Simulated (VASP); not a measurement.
Given:

```xyz
2
Lattice="0.0000 3.0665 3.0665 3.0665 0.0000 3.0665 3.0665 3.0665 0.0000" Properties=species:S:1:pos:R:3 pbc="T T T"
Sr     0.0000     0.0000     0.0000
Se     3.0665     3.0665     3.0665
```

Computed with LDA (Ceperley-Alder, Perdew-Zunger), VASP's LDA PAW potentials (set 64) (plane waves; VASP 6.6.1). Numerical set-up: 520 eV cut-off, Gaussian smearing of 0.050 eV, potentials Sr_sv Se.

Question: Estimate the band gap (along the path) with the smallest direct gap where there is one.

Answer: 
```json
{
 "band gap (along the path)": "1.88 eV",
 "smallest direct gap (along the path)": "2.48 eV"
}
```

The absolute energy has meaning only against runs of the same code, potentials and settings.

The compound is SrSe in the rock salt structure. It was relaxed first, which changed the volume by -5 %.
